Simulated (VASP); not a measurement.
# A VASP study of Aluminum (PBEsol): structure first, properties next, part 2 of 5

How well does PBEsol reproduce what experiment finds for Aluminum? The cell is relaxed first, and properties follow on it. The start is a cell from a database of measured crystal structures.

VASP 6.6.1; PBEsol; plane waves and PAW (Al).

Still holding for the runs below: This run has no spin polarisation. Its electron count is odd, so without a moment it is a metal by construction. The k-mesh is coarse for a metal.

So far. Step 2 (Full relaxation (PBEsol)): It ends with forces that vanish by symmetry and a pressure of 0.00 GPa. The volume lies -2.1 % from that of the database's start, which holds the thermal and zero-point expansion of its experiment. Step 3 (Second relaxation): It ends with forces that vanish by symmetry and a pressure of 0.05 GPa.

## 4. Density, ELF and potential (PBEsol)

A single point on the relaxed cell gives a clean self-consistent state, with density, ELF and potential written out.

INCAR reads:

```
SYSTEM = Al
PREC = Accurate
ENCUT = 400
EDIFF = 1E-06
NELM = 100
ISMEAR = 1
SIGMA = 0.2
LREAL = .FALSE.
ALGO = Normal
GGA = PS
NBANDS = 7
LORBIT = 11
LWAVE = .FALSE.
LCHARG = .TRUE.
ISIF = 2
LELF = .TRUE.
LVHAR = .TRUE.
```

POSCAR reads:

```
Al
1.0
    0.0000000000      2.0056823303      2.0056823303
    2.0056823303      0.0000000000      2.0056823303
    2.0056823303      2.0056823303      0.0000000000
Al
1
Direct
    0.0000000000      0.0000000000      0.0000000000
```

KPOINTS reads:

```
Automatic mesh
0
Gamma
10 10 10
0 0 0
```

The projector-augmented-wave data sets are Al (PBE family, release 64).

Run with:

```
$ mpirun -np 2 vasp_std
```

The log of the run:

```text
[banner, memory and clock lines left out]
running    2 mpi-ranks, on    1 nodes
 distrk:  each k-point on    2 cores,    1 groups
 distr:  one band on    1 cores,    2 groups

 POSCAR found type information on POSCAR Al
 POSCAR found :  1 types and       1 ions
 [... a notice as in an earlier step ...]

 LDA part: xc-table for (Slater+PW92), standard interpolation
|                                                                             |
|           W    W    AA    RRRRR   N    N  II  N    N   GGGG   !!!           |
|           W    W   A  A   R    R  NN   N  II  NN   N  G    G  !!!           |
|           W    W  A    A  R    R  N N  N  II  N N  N  G       !!!           |
|           W WW W  AAAAAA  RRRRR   N  N N  II  N  N N  G  GGG   !            |
|           WW  WW  A    A  R   R   N   NN  II  N   NN  G    G                |
|           W    W  A    A  R    R  N    N  II  N    N   GGGG   !!!           |
|                                                                             |
|     The number of bands has been changed from the values supplied in        |
|     The orbitals not found in the WAVECAR file will be initialized with     |
|     random numbers, which is usually adequate. For correlated               |
|     calculations, however, you should redo the groundstate calculation.     |
|     I found NBANDS = 7. Now, NBANDS = 8.                                    |
|                                                                             |

 POSCAR, INCAR and KPOINTS ok, starting setup
 FFT: planning ... GRIDC
 FFT: planning ... GRID_SOFT
 FFT: planning ... GRID
 WAVECAR not read
 entering main loop
       N       E                     dE             d eps       ncg     rms          rms(c)
DAV:   1    -0.316845846368E+01   -0.31685E+01   -0.73625E+02   792   0.154E+02
DAV:   2    -0.409942582503E+01   -0.93097E+00   -0.91099E+00  1088   0.152E+01
DAV:   3    -0.410271583076E+01   -0.32900E-02   -0.32883E-02   952   0.964E-01
DAV:   4    -0.410272122787E+01   -0.53971E-05   -0.53976E-05  1160   0.345E-02
DAV:   5    -0.410272125092E+01   -0.23050E-07   -0.23537E-07   960   0.117E-03    0.144E+00
DAV:   6    -0.408506643335E+01    0.17655E-01   -0.22249E-03   992   0.193E-01    0.815E-01
DAV:   7    -0.407321118871E+01    0.11855E-01   -0.60130E-03   968   0.307E-01    0.172E-01
DAV:   8    -0.407319422334E+01    0.16965E-04   -0.19775E-05  1104   0.292E-02    0.110E-02
DAV:   9    -0.407319346702E+01    0.75632E-06   -0.38252E-07  1016   0.273E-03
   1 F= -.40731935E+01 E0= -.40722155E+01  d E =-.293389E-02
```

The job ended after 3.2 s (2 MPI ranks of Intel Xeon Platinum 8259CL at 2.50GHz (Skylake/Cascade Lake), shared host; peak memory 0.2 GiB; 3.9 s of CPU time).

Parts of OUTCAR (step 4):

```text
  LATTYP: Found a face centered cubic cell.
 ALAT       =     4.0113646606

The static configuration has the point symmetry O_h .

 Found     47 irreducible k-points:

   k-points           NKPTS =     47   k-points in BZ     NKDIM =     47   number of bands    NBANDS=      8

   ENCUT  =  400.0 eV  29.40 Ry    5.42 a.u.   4.63  4.63  4.63*2*pi/ulx,y,z

   NELECT =       3.0000    total number of electrons

 E-fermi :   8.3090

 k-point     1 :       0.0000    0.0000    0.0000
  band No.  band energies     occupation
      1      -3.1015      2.00000
      2      20.9055      0.00000
      3      20.9055      0.00000
      4      20.9055      0.00000
      5      22.5618      0.00000
      6      22.5618      0.00000
    ...

 k-point     2 :       0.1000    0.0000    0.0000
  band No.  band energies     occupation
      1      -2.8258      2.00000
      2      17.6170      0.00000
      3      20.2132      0.00000
      4      20.2132      0.00000
      5      23.1739      0.00000
      6      23.6705      0.00000
    ...

  Total        0.0054047      0.0054047      0.0054047      0.0000000     -0.0000000      0.0000000
  in kB        0.5366208      0.5366208      0.5366208      0.0000000     -0.0000000      0.0000000
  external PRESSURE =       0.5366208 kB  Pullay stress =       0.0000000 kB

  FREE ENERGIE OF THE ION-ELECTRON SYSTEM (eV)
  ---------------------------------------------------
  free  energy   TOTEN  =        -4.0731934670 eV

  energy  without entropy=       -4.0702595755  energy(sigma->0) =       -4.07221550

[... 8 parts as in an earlier step ...]

[... 4 further parts left out ...]
```

This step gave:

| Property | Result |
| --- | --- |
| SCF cycles | 9 |
| bands | 8 |
| pressure | 0.05366 GPa |

Valence electrons inside each PAW sphere by angular momentum. Sphere charges, by row:

| atom | s (e) | p (e) | d (e) | tot (e) |
| --- | --- | --- | --- | --- |
| Al1 | 0.427 | 0.348 | 0 | 0.775 |

ELF in the ac plane of the conventional cell at fractional y = 0.000, with atoms of Al within 0.2 Å of it. It is the smooth field of the valence electrons, not physical close to the nuclei.

Ten even steps from '_' (0.02) to '@' (0.61), each cell a mean:
```
__..++%%##++====++**%%##--__
::==%%@@%%##++++**##@@@@**--
**%%@@@@@@%%######%%@@@@@@##
%%%%@@@@@@@@%%##%%@@@@@@@@%%
****%%@@@@%%++==**%%@@%%##**
==++**%%%%==....::**%%##**++
--==**%%**::____..==####++==
==++**%%##--____..++%%##++==
++**##@@@@**--::==%%@@%%##++
####%%@@@@@@##**%%@@@@@@%%##
##%%@@@@@@@@%%%%%%@@@@@@@@%%
==**%%@@%%##******%%@@@@%%++
..::**%%##**++==++**%%%%==..
__..==####++==--==**%%**::__
```
Columns run along a (4.0 Å), rows up along c (4.0 Å), edges of the conventional cell, whose origin can differ from the input's. Atoms in or near the plane, at fractional coordinates: Al at (0.00, 0.00), Al at (0.50, 0.50).

Electrostatic potential energy in the ac plane of the conventional cell at fractional y = 0.000, with atoms of Al within 0.2 Å of it. With pseudopotentials it is smooth inside the atoms' cores, unlike the true potential.

Ten even steps from '_' (-93 eV) to '@' (2 eV), each cell a mean:
```
__::**%%@@@@@@@@@@@@@@%%==..
==++##@@@@@@@@@@@@@@@@%%##==
##%%@@@@@@@@@@@@@@@@@@@@%%%%
@@@@@@@@@@@@%%%%%%@@@@@@@@@@
@@@@@@@@@@##**++**%%@@@@@@@@
@@@@@@@@%%++::..--**%%@@@@@@
@@@@@@@@##==____..++%%@@@@@@
@@@@@@@@%%==..__::**%%@@@@@@
@@@@@@@@%%##====++##@@@@@@@@
@@@@@@@@@@%%%%##%%@@@@@@@@@@
%%%%@@@@@@@@@@@@@@@@@@@@@@%%
++**%%@@@@@@@@@@@@@@@@@@##**
..--**%%@@@@@@@@@@@@@@%%++::
__..++%%@@@@@@@@@@@@@@##==__
```
Columns run along a (4.0 Å; values clipped at the 3rd and 97th percentile), rows up along c (4.0 Å), edges of the conventional cell, whose origin can differ from the input's. Atoms in or near the plane, at fractional coordinates: Al at (0.00, 0.00), Al at (0.50, 0.50).

Valence density in the ac plane of the conventional cell at fractional y = 0.000, with atoms of Al within 0.2 Å of it. It is the smooth field of the valence electrons, not physical close to the nuclei.

Values in e/Å³, 14 rows by 14 columns, each cell a mean:
```
0.03 0.09 0.16 0.20 0.18 0.15 0.13 0.13 0.14 0.16 0.19 0.19 0.14 0.06
0.12 0.15 0.20 0.21 0.19 0.16 0.15 0.15 0.15 0.17 0.20 0.21 0.18 0.14
0.19 0.20 0.21 0.21 0.20 0.19 0.18 0.18 0.18 0.19 0.20 0.21 0.21 0.19
0.19 0.19 0.20 0.21 0.21 0.21 0.20 0.20 0.20 0.21 0.21 0.20 0.20 0.19
0.16 0.16 0.18 0.20 0.21 0.20 0.16 0.15 0.18 0.21 0.21 0.19 0.17 0.16
0.13 0.14 0.16 0.19 0.20 0.15 0.09 0.07 0.11 0.18 0.20 0.18 0.15 0.14
0.12 0.13 0.16 0.19 0.19 0.12 0.03 0.01 0.07 0.15 0.20 0.18 0.15 0.13
0.13 0.14 0.16 0.19 0.19 0.14 0.06 0.03 0.09 0.16 0.20 0.18 0.15 0.13
0.15 0.15 0.17 0.20 0.21 0.18 0.14 0.12 0.15 0.20 0.21 0.19 0.16 0.15
0.18 0.18 0.19 0.20 0.21 0.21 0.19 0.19 0.20 0.21 0.21 0.20 0.19 0.18
0.20 0.20 0.21 0.21 0.20 0.20 0.19 0.19 0.19 0.20 0.21 0.21 0.21 0.20
0.15 0.18 0.21 0.21 0.19 0.17 0.16 0.16 0.16 0.18 0.20 0.21 0.20 0.16
0.07 0.11 0.18 0.20 0.18 0.15 0.14 0.13 0.14 0.16 0.19 0.20 0.15 0.09
0.01 0.07 0.15 0.20 0.18 0.15 0.13 0.12 0.13 0.16 0.19 0.19 0.12 0.03
```
Columns run along a (4.0 Å), rows up along c (4.0 Å), edges of the conventional cell, whose origin can differ from the input's. Atoms in or near the plane, at fractional coordinates: Al at (0.00, 0.00), Al at (0.50, 0.50).

In this run the pressure is 0.05 GPa, small enough to go on.

## 5. Band structure (PBEsol)

Levels along the symmetry lines show where the bands peak and cross; KPOINTS_OPT computes them in the converged potential.

INCAR reads:

```
SYSTEM = Al
PREC = Accurate
ENCUT = 400
EDIFF = 1E-06
NELM = 100
ISMEAR = 1
SIGMA = 0.2
LREAL = .FALSE.
ALGO = Normal
GGA = PS
NBANDS = 12
LORBIT = 11
LWAVE = .FALSE.
LCHARG = .FALSE.
KPAR = 2
```

POSCAR is that of step 4.

KPOINTS is that of step 4.

KPOINTS_OPT reads:

```
Line mode
16
Line-mode
Reciprocal
  0.00000000   0.00000000   0.00000000 GAMMA
  0.50000000   0.00000000   0.50000000 X

  0.50000000   0.00000000   0.50000000 X
  0.50000000   0.25000000   0.75000000 W

  0.50000000   0.25000000   0.75000000 W
  0.37500000   0.37500000   0.75000000 K

  0.37500000   0.37500000   0.75000000 K
  0.00000000   0.00000000   0.00000000 GAMMA

  0.00000000   0.00000000   0.00000000 GAMMA
  0.50000000   0.50000000   0.50000000 L

  0.50000000   0.50000000   0.50000000 L
  0.62500000   0.25000000   0.62500000 U

  0.62500000   0.25000000   0.62500000 U
  0.50000000   0.25000000   0.75000000 W

  0.50000000   0.25000000   0.75000000 W
  0.50000000   0.50000000   0.50000000 L

  0.50000000   0.50000000   0.50000000 L
  0.37500000   0.37500000   0.75000000 K

  0.62500000   0.25000000   0.62500000 U
  0.50000000   0.00000000   0.50000000 X
```

Run with:

```
$ mpirun -np 2 vasp_std
```

The log of the run:

```text
[... set-up lines as in an earlier step ...]
 entering main loop
       N       E                     dE             d eps       ncg     rms          rms(c)
DAV:   1    -0.114969914049E+01   -0.11497E+01   -0.67411E+02  1140   0.103E+02
DAV:   2    -0.406541543757E+01   -0.29157E+01   -0.28585E+01  1524   0.278E+01
DAV:   3    -0.410260252948E+01   -0.37187E-01   -0.37172E-01  1376   0.221E+00
DAV:   4    -0.410272043958E+01   -0.11791E-03   -0.11790E-03  1384   0.150E-01
DAV:   5    -0.410272124443E+01   -0.80484E-06   -0.80515E-06  1436   0.109E-02    0.144E+00
DAV:   6    -0.408506595917E+01    0.17655E-01   -0.18900E-03  1344   0.129E-01    0.818E-01
DAV:   7    -0.407320781913E+01    0.11858E-01   -0.51703E-03  1296   0.204E-01    0.171E-01
DAV:   8    -0.407319450876E+01    0.13310E-04   -0.44587E-05  1436   0.301E-02    0.974E-03
DAV:   9    -0.407319361823E+01    0.89053E-06   -0.60180E-07  1332   0.283E-03
   1 F= -.40731936E+01 E0= -.40722156E+01  d E =-.293403E-02
 Start KPOINTS_OPT (optional k-point list driver)
k-point batch [1-47\160]
       N       E                     dE             ncg
DAV:   1     0.727238222563E+03   -0.34768E+04     1128
DAV:   2     0.615782214983E+03   -0.11146E+03     1712
DAV:   3     0.614536055670E+03   -0.12462E+01     1460
DAV:   4     0.614531224974E+03   -0.48307E-02     1424
DAV:   5     0.614531188061E+03   -0.36913E-04     1492
DAV:   6     0.614531187560E+03   -0.50100E-06     1464
[...]
k-point batch [142-160\160]
       N       E                     dE             ncg
DAV:   1     0.328874616515E+04   -0.20087E+04      456
DAV:   2     0.323862180914E+04   -0.50124E+02      740
DAV:   3     0.323797838308E+04   -0.64343E+00      568
DAV:   4     0.323797583811E+04   -0.25450E-02      616
DAV:   5     0.323797581841E+04   -0.19695E-04      584
DAV:   6     0.323797581820E+04   -0.21463E-06      624
```

Run time: 8 s. Hardware: 2 MPI ranks; peak memory 0.23 GiB.

From OUTCAR (step 5):

```text
   k-points           NKPTS =     47   k-points in BZ     NKDIM =     47   number of bands    NBANDS=     12

   NELECT =       3.0000    total number of electrons

 E-fermi :   8.3090

 k-point     4 :       0.3000    0.0000    0.0000
  band No.  band energies     occupation
      1      -0.6404      2.00000
      2       9.8401     -0.00000
      3      19.1130      0.00000
      4      19.1130      0.00000
      5      22.2500      0.00000
      6      22.2500      0.00000
    ...

  Total        0.0054646      0.0054646      0.0054646      0.0000000     -0.0000000      0.0000000
  in kB        0.5425620      0.5425620      0.5425620      0.0000000     -0.0000000      0.0000000
  external PRESSURE =       0.5425620 kB  Pullay stress =       0.0000000 kB

  FREE ENERGIE OF THE ION-ELECTRON SYSTEM (eV)
  ---------------------------------------------------
  free  energy   TOTEN  =        -4.0731936182 eV

  energy  without entropy=       -4.0702595876  energy(sigma->0) =       -4.07221561

[... 13 parts as in an earlier step ...]

[... 4 further parts left out ...]
```

Numbers from this step:

```yaml
bands: 12
pressure: 0.05426 GPa
```

Electronic bands along the path, in eV, zero at the Fermi level; # counts the bands kept:

| point | #1 | #2 | #3 | #4 | #5 |
| --- | --- | --- | --- | --- | --- |
| Γ | -11.41 | 12.60 | 12.60 | 12.60 | 14.25 |
| 0.53 of the way | -8.82 | 7.10 | 7.25 | 7.25 | 7.41 |
| X | -3.10 | -1.74 | 5.13 | 5.56 | 5.56 |
| 0.47 of the way | -2.64 | -1.26 | 1.85 | 3.44 | 9.77 |
| W | -1.00 | -1.00 | -0.01 | 1.11 | 15.88 |
| 0.53 of the way | -1.82 | -1.32 | -0.28 | 3.66 | 11.45 |
| K | -2.05 | -1.53 | -0.49 | 6.54 | 8.19 |
| 0.47 of the way | -8.50 | 2.97 | 4.52 | 11.21 | 13.26 |
| Γ | -11.41 | 12.60 | 12.60 | 12.60 | 14.25 |
| 0.47 of the way | -9.92 | 3.98 | 10.99 | 10.99 | 14.47 |
| L | -4.81 | -4.53 | 11.41 | 11.41 | 11.51 |
| 0.47 of the way | -4.12 | -3.81 | 5.34 | 8.43 | 10.28 |
| U | -2.05 | -1.53 | -0.49 | 6.54 | 8.19 |
| 0.53 of the way | -1.75 | -1.25 | -0.22 | 3.20 | 12.03 |
| W | -1.00 | -1.00 | -0.01 | 1.11 | 15.88 |
| 0.53 of the way | -3.89 | -3.57 | 5.30 | 5.86 | 13.25 |
| L | -4.81 | -4.53 | 11.41 | 11.41 | 11.51 |
| 0.47 of the way | -4.12 | -3.81 | 5.34 | 8.43 | 10.28 |
| K | -2.05 | -1.53 | -0.49 | 6.54 | 8.19 |
| jump to U | -2.05 | -1.53 | -0.49 | 6.54 | 8.19 |
| 0.53 of the way | -2.87 | -1.50 | 2.20 | 5.78 | 7.08 |
| X | -3.10 | -1.74 | 5.13 | 5.56 | 5.56 |

The electronic bands as a text plot (rows in eV, shown from -8.0 to 5.6 only):

```
    5.3 |       **      *     *      *      *        *
    4.7 |         *          *                             *    *
    4.2 |                                       *
    3.6 |         **                                *
    3.0 |      *       *     *                      *
    2.5 |          **       *         *      *     *           *
    1.9 |                  *                     *          *
    1.3 |            **     *                     **
    0.8 |           *     *
    0.2 |       *     *  * *           *      *  **           *
   -0.4 |            * **                      **            *
   -0.9 |           * *   *                      **           *
   -1.5 |        *** *****                     ***             **
   -2.1 |           *   *               *     ***  *         *
   -2.6 |          *     *                    *     *       * **
   -3.2 |        **                          *      *       *   *
   -3.8 |                 *              *  *        **    *
   -4.3 |                                 ***         *****
   -4.9 |       *                         *            ***
   -5.5 |                                *
   -6.0 |                  *
   -6.6 |      *
   -7.2 |                   *           *
   -7.7 |
         Γ       X    W  K        Γ      L     U  W     L   K|U X
```

There is no gap at this level.

Of the bands kept, 2 cross the Fermi level on this path.

(Continued in part 3 of 5.)

[Lines on the potential files, build, host, timing and source positions are cut from VASP's logs without a mark.]

[Logs are printed without paths, hosts, clocks, repeated set-up lines and the standing remarks that a program may print on its own settings, such as how far it seeks lower states.]

[Hosts, paths, dates, database ids (printed as entryN), source tags and the programs' standing remarks are cut or masked in the printed files.]

[A measured line is paired with the nearest computed mode of its activity, which favours agreement.]

[In band tables of VASP the shares of atoms and orbitals are scaled to a sum of 1 inside the atoms' spheres.]
